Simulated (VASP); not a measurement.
Data:

```xyz
4
Lattice="2.0132 -3.4869 0.0000 2.0132 3.4869 0.0000 0.0000 0.0000 5.5009" Properties=species:S:1:pos:R:3 pbc="T T T"
Mn     2.0132    -3.4869     2.7505
Mn     2.0132    -3.4869     5.5009
Sb     2.0132     1.1623     1.3752
Sb     2.0132    -1.1623     4.1257
```
Starting moments (μB, in the order of the record's atoms Mn Mn Sb Sb): 2.9 2.9 -0.1 -0.1.

The numbers are results of rev-vdW-DF2, VASP's PBE PAW potentials (set 64) (plane waves; VASP), not measurements. Settings: 520 eV cut-off, 10×10×6 Γ-centred mesh, tetrahedra with Blöchl corrections, potentials Mn_pv Sb.

The cores are frozen, which limits the accuracy of field gradients.

Q: Give the principal components of the electric field gradient (V/Å²) and the asymmetry η at each nucleus.

A: 
```json
[
 {"atom": "Mn1", "Vxx": "27.6", "Vyy": "27.6", "Vzz": "-55.2", "η": "0.00"},
 {"atom": "Mn2", "Vxx": "27.6", "Vyy": "27.6", "Vzz": "-55.2", "η": "0.00"},
 {"atom": "Sb3", "Vxx": "-26.8", "Vyy": "-26.8", "Vzz": "53.7", "η": "0.00"},
 {"atom": "Sb4", "Vxx": "-26.8", "Vyy": "-26.8", "Vzz": "53.7", "η": "0.00"}
]
```

The compound is MnSb in the NiAs type structure. It was relaxed first, which changed the volume by -10 %.
